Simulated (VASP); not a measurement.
VASP runs on CdF2 (space group Fm-3m) share one base input (PBE GGA, plane waves, VASP's PBE PAW potentials (set 64)) and change the settings named in each case.

File KPOINTS:
```
Regular mesh
0
Gamma
 7 7 7
```

### INCAR
```
ALGO  =  Normal
EDIFF  =  1E-6
ENCUT  =  400
GGA  =  PE
ISIF  =  2
ISMEAR  =  -1
LASPH  =  .TRUE.
LCHARG  =  .FALSE.
LMAXMIX  =  4
LREAL  =  .FALSE.
LWAVE  =  .FALSE.
NELM  =  100
PREC  =  Accurate
SIGMA  =  0.05
SYSTEM  =  CdF2
```

**POSCAR**
```
CdF2
3.826750
  0.0000000000   0.7071068139   0.7071068139
  0.7071068139   0.0000000000   0.7071068139
  0.7071068139   0.7071068139   0.0000000000
Cd F
1 2
Cartesian
  0.0000000000   0.0000000000   0.0000000000
  0.3535534069   0.3535534069   0.3535534069
  1.0606602208   1.0606602208   1.0606602208
```

POTCAR, in this order: Cd F (PBE.64 set). Program: vasp_std.

```json
[
 {"change": "base run", "E (eV/atom)": "-3.6364", "P (GPa)": "-4.97", "gap on the mesh (eV)": "3.10"},
 {"change": "GGA_COMPAT = .FALSE., LNONCOLLINEAR = .TRUE., LSORBIT = .TRUE., MAGMOM = 0.0 0.0 0.0 0.0 0.0 0.0 0.0 0.0 0.0, program vasp_ncl", "E (eV/atom)": "-3.6441", "P (GPa)": "-4.95", "gap on the mesh (eV)": "3.10"},
 {"change": "GGA removed, GGA_COMPAT = .FALSE., LNONCOLLINEAR = .TRUE., LSORBIT = .TRUE., MAGMOM = 0.0 0.0 0.0 0.0 0.0 0.0 0.0 0.0 0.0, POTCAR Cd F (LDA.64 set), program vasp_ncl", "E (eV/atom)": "-4.2512", "P (GPa)": "-15.57", "gap on the mesh (eV)": "2.83"},
 {"change": "NBANDS = 13", "E (eV/atom)": "-3.6364", "P (GPa)": "-4.95", "gap on the mesh (eV)": "-"},
 {"change": "NBANDS = 14", "E (eV/atom)": "-3.6364", "P (GPa)": "-4.97", "gap on the mesh (eV)": "3.10"},
 {"change": "NBANDS = 15", "E (eV/atom)": "-3.6364", "P (GPa)": "-4.97", "gap on the mesh (eV)": "3.10"},
 {"change": "NBANDS = 17", "E (eV/atom)": "-3.6364", "P (GPa)": "-4.97", "gap on the mesh (eV)": "3.10"},
 {"change": "NBANDS = 21", "E (eV/atom)": "-3.6364", "P (GPa)": "-4.98", "gap on the mesh (eV)": "3.10"},
 {"change": "NBANDS = 29", "E (eV/atom)": "-3.6364", "P (GPa)": "-4.99", "gap on the mesh (eV)": "3.10"},
 {"change": "NBANDS = 45", "E (eV/atom)": "-3.6364", "P (GPa)": "-5.01", "gap on the mesh (eV)": "3.10"},
 {"change": "NBANDS = 77", "E (eV/atom)": "-3.6364", "P (GPa)": "-5.01", "gap on the mesh (eV)": "3.10"}
]
```
 Energies of different potentials or functionals have different zeros.

The structure comes from a computed database's CdF2 entry; how it stands against other phases isn't given here. The cell was not relaxed at this level. The pressures are raw values at the 400 eV cutoff, which is low for the stress of a fluoride. They include Pulay stress, which shifts them to negative values, so neither their size nor their sign tells how the cell stands against its equilibrium volume. Their small drift with NBANDS is numerical, since empty bands add nothing to the stress.
